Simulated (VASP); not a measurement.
VASP runs on Cu₃Au (L1_2) share one base input (PBE GGA, plane waves, VASP's PBE PAW potentials (set 64)) and change the settings named in each case.

### INCAR
```
SYSTEM = Cu3Au
PREC = Accurate
ENCUT = 400
EDIFF = 1E-6
NELM = 100
ALGO = Normal
LREAL = .FALSE.
LASPH = .TRUE.
ISMEAR = 1
SIGMA = 0.1
GGA = PE
LMAXMIX = 6
LWAVE = .FALSE.
LCHARG = .FALSE.
ISIF = 2
```

### POSCAR
```
Cu3Au
1
    3.8250000000     0.0000000000     0.0000000000
    0.0000000000     3.8250000000     0.0000000000
    0.0000000000     0.0000000000     3.8250000000
Cu Au
3 1
Direct
  0.0000000000   0.5000000000   0.5000000000
  0.5000000000   0.0000000000   0.5000000000
  0.5000000000   0.5000000000   0.0000000000
  0.0000000000   0.0000000000   0.0000000000
```

### KPOINTS
```
Automatic mesh
0
Gamma
7 7 7
0 0 0
```

POTCAR, in this order: Cu Au (PBE.64 set). Program: vasp_std.

```
change                                            E(σ→0) (eV/atom)  pressure (GPa)  −TS (eV)  electronic steps
------------------------------------------------  ----------------  --------------  --------  ----------------
base run                                                   -3.6404           -4.78   -0.0022                15
AMIX = 1.0, BMIX = 3.0, IMIX = 4                           -3.6404           -4.61   -0.0022                14
AMIX = 1.0, BMIX = 1.0, IMIX = 1 (not converged)         -785.7041        10040.43   -0.0033               100
AMIX = 0.2, BMIX = 1.0, IMIX = 1                           -3.6404           -4.44   -0.0022                30
AMIX = 0.6, BMIX = 3.0, IMIX = 4                           -3.6404           -4.69   -0.0022                16
AMIX = 0.1, BMIX = 1.0, IMIX = 4                           -3.6404           -4.75   -0.0022                17
```
Mixing settings don't change the converged ground state. The converged runs' pressures differ only through the error left in the density when the loop stops at EDIFF = 1E-6, and the energy and pressure of the run that did not converge have no physical meaning. Unless said otherwise, spin-orbit coupling is left out, though it shifts the bands of the heavy elements here.

Left out are runs that ran out of time, are held back, or changed the cell or the kind of run, fixed moments of cells without a moment, rows past the twelfth, gaps on odd meshes, pressures of charged cells and columns that move by less than the noise.

The compound is Cu3Au in the L1_2 structure. The cell was not relaxed at this level.
